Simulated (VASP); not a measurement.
Given:

```yaml
crystal:
  lattice:
    - [2.13850, 1.23466, 10.55850]
    - [-2.13850, 1.23466, 10.55850]
    - [0.00000, -2.46932, 10.55850]
  atoms:
    - { symbol: Bi, position: [0.40059, 0.40059, 0.40059] }
    - { symbol: Bi, position: [0.59941, 0.59941, 0.59941] }
    - { symbol: Te, position: [0.00000, 0.00000, 0.00000] }
    - { symbol: Se, position: [0.78182, 0.78182, 0.78182] }
    - { symbol: Se, position: [0.21818, 0.21818, 0.21818] }
```

The numbers are results of PBE GGA, VASP's PBE PAW potentials (set 64) (plane waves; VASP 6.6.1), not measurements. Settings: 400 eV cut-off, 4×4×4 Γ-centred mesh, Gaussian smearing of 0.050 eV, potentials Bi_d Te Se.

Without a dispersion term in the relaxation, distances and binding between the weakly bound layers, chains or molecules are unreliable, and so is what depends on them.

**Question.** Predict the energy per atom (σ→0).

**Answer.** 
```json
{
  "energy per atom (σ→0)": "-3.897 eV/atom"
}
```

Only differences to runs with the same potentials and settings are physical.

The structure comes from a computed database's Bi2TeSe2 entry (R-3m); how it stands against other phases isn't given here. It was relaxed first. The k-mesh is coarse (spacing up to 0.43 per Å, 2π included), so the numbers may not be converged in it.
